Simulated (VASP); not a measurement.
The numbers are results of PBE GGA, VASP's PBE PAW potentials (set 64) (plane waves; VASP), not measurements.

Input for VASP

### KPOINTS
```
kpoints
0
G
  9 9 9
0 0 0
```

### POSCAR
```
HgS
1
   -0.0000000000     3.0007594849     3.0007594849
    3.0007594849    -0.0000000000     3.0007594849
    3.0007594849     3.0007594849    -0.0000000000
Hg S
1 1
Direct
  0.0000000000   0.0000000000   0.0000000000
  0.7500000000   0.7500000000   0.7500000000
```

INCAR:
```
SYSTEM = HgS
PREC = Normal
ENCUT = 400
EDIFF = 1E-5
NELM = 100
ALGO = Fast
LREAL = .FALSE.
LASPH = .TRUE.
ISMEAR = 0
SIGMA = 0.05
GGA = PE
LMAXMIX = 6
LWAVE = .FALSE.
LCHARG = .FALSE.
NELMIN = 4
IBRION = 2
ISIF = 2
NSW = 20
EDIFFG = -0.03
```

POTCAR, in this order: Hg S (PBE.64 set). Program: vasp_std.

Output of the run:

File OSZICAR:
```
       N       E                     dE             d eps       ncg     rms          rms(c)
DAV:   1     0.973017893551E+02    0.97302E+02   -0.76228E+03   942   0.100E+03
DAV:   2    -0.823406025665E+00   -0.98125E+02   -0.92865E+02  1070   0.262E+02
DAV:   3    -0.497268319162E+01   -0.41493E+01   -0.41352E+01  1075   0.544E+01
DAV:   4    -0.500409297461E+01   -0.31410E-01   -0.31407E-01  1035   0.499E+00
DAV:   5    -0.500456386676E+01   -0.47089E-03   -0.47089E-03  1080   0.597E-01    0.923E+00
RMM:   6    -0.456503645320E+01    0.43953E+00   -0.88497E-01   910   0.674E+00    0.755E+00
RMM:   7    -0.455772061249E+01    0.73158E-02   -0.16866E-01   910   0.265E+00    0.290E+00
RMM:   8    -0.455516714284E+01    0.25535E-02   -0.12229E-02   910   0.986E-01    0.103E+00
RMM:   9    -0.455534210128E+01   -0.17496E-03   -0.28459E-03   910   0.520E-01    0.168E-01
RMM:  10    -0.455542882504E+01   -0.86724E-04   -0.11983E-03   910   0.300E-01    0.189E-01
RMM:  11    -0.455540490693E+01    0.23918E-04   -0.31465E-04   910   0.202E-01    0.316E-02
RMM:  12    -0.455540862341E+01   -0.37165E-05   -0.59748E-05   851   0.700E-02
   1 F= -.45554086E+01 E0= -.45553549E+01  d E =-.455541E+01
```

File OUTCAR:
```
------------------------ aborting loop because EDIFF is reached ----------------------------------------
  FORCE on cell =-STRESS in cart. coord.  units (eV):
  Direction    XX          YY          ZZ          XY          YZ          ZX
  --------------------------------------------------------------------------------------
  Total        0.0027034      0.0027034      0.0027034      0.0000000      0.0000000      0.0000000
  in kB        0.0801497      0.0801497      0.0801497      0.0000000      0.0000000      0.0000000
  external PRESSURE =       0.0801497 kB  Pullay stress =       0.0000000 kB
  volume of cell :       54.04
      direct lattice vectors                 reciprocal lattice vectors
     0.000000000  3.000759485  3.000759485    -0.166624484  0.166624484  0.166624484
     3.000759485  0.000000000  3.000759485     0.166624484 -0.166624484  0.166624484
     3.000759485  3.000759485  0.000000000     0.166624484  0.166624484 -0.166624484
  FREE ENERGIE OF THE ION-ELECTRON SYSTEM (eV)
  ---------------------------------------------------
  free  energy   TOTEN  =        -4.5554086234 eV

  energy  without entropy=       -4.5553011340  energy(sigma->0) =       -4.55535488

 reached required accuracy - stopping structural energy minimisation
```
(Selected blocks of OUTCAR.)

The compound is HgS in the zinc blende structure, metacinnabar; cinnabar is the stable form. It was relaxed first, which changed the volume by +8 %.
